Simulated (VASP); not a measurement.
VASP runs on Mg2Pt (space group I4/mcm) share one base input (LDA (Ceperley-Alder, Perdew-Zunger), plane waves, VASP's LDA PAW potentials (set 64)) and change the settings named in each case.

**INCAR**
```
ALGO=Normal
EDIFF=1E-6
ENCUT=300
ISIF=2
ISMEAR=-1
LASPH=.True.
LCHARG=.False.
LMAXMIX=6
LREAL=.False.
LWAVE=.False.
NELM=100
PREC=Accurate
SIGMA=0.1
SYSTEM=Mg2Pt
```

File POSCAR:
```
Mg2Pt
5.2724240
 -0.5977667957   0.5977667957   0.5341812419
  0.5977667957  -0.5977667957   0.5341812419
  0.5977667957   0.5977667957  -0.5341812419
Mg Pt
4 2
Cart
  0.3812915283   0.2164752674   0.5341812419
  0.2164752674   0.3812915283   0.0000000000
 -0.2164752674   0.3812915283   0.5341812419
  0.8142420631   0.2164752674  -0.0000000000
  0.0000000000   0.0000000000   0.2670906209
 -0.0000000000   0.0000000000   0.8012718628
```

File KPOINTS:
```
Automatic mesh
0
Gamma
5 5 5
0 0 0
```

POTCAR, in this order: Mg Pt (LDA.64 set). Program: vasp_std.

| change | E(σ→0) (eV/atom) | pressure (GPa) | −TS (eV) |
|---|---|---|---|
| base run | -4.4550 | -3.83 | -0.0488 |
| GGA = PS, POTCAR Mg Pt (PBE.64 set) | -4.1549 | -0.63 | -0.0482 |
| GGA_COMPAT = .FALSE., LNONCOLLINEAR = .TRUE., LSORBIT = .TRUE., MAGMOM = 0.0 0.0 0.0 0.0 0.0 0.0 0.0 0.0 0.0 0.0 0.0 0.0 0.0 0.0 0.0 0.0 0.0 0.0, program vasp_ncl | -4.5629 | -4.04 | -0.0483 |
| KPOINTS 2×2×2 Γ-centred mesh | -4.2587 | -3.23 | -0.1268 |
 Energies of different potentials or functionals have different zeros. At this cut-off the stress carries a Pulay error, which pulls relaxed volumes low.

The structure comes from a computed database's Mg2Pt entry (I4/mcm); how it stands against other phases isn't given here. The cell was not relaxed at this level, and it may have been scaled.
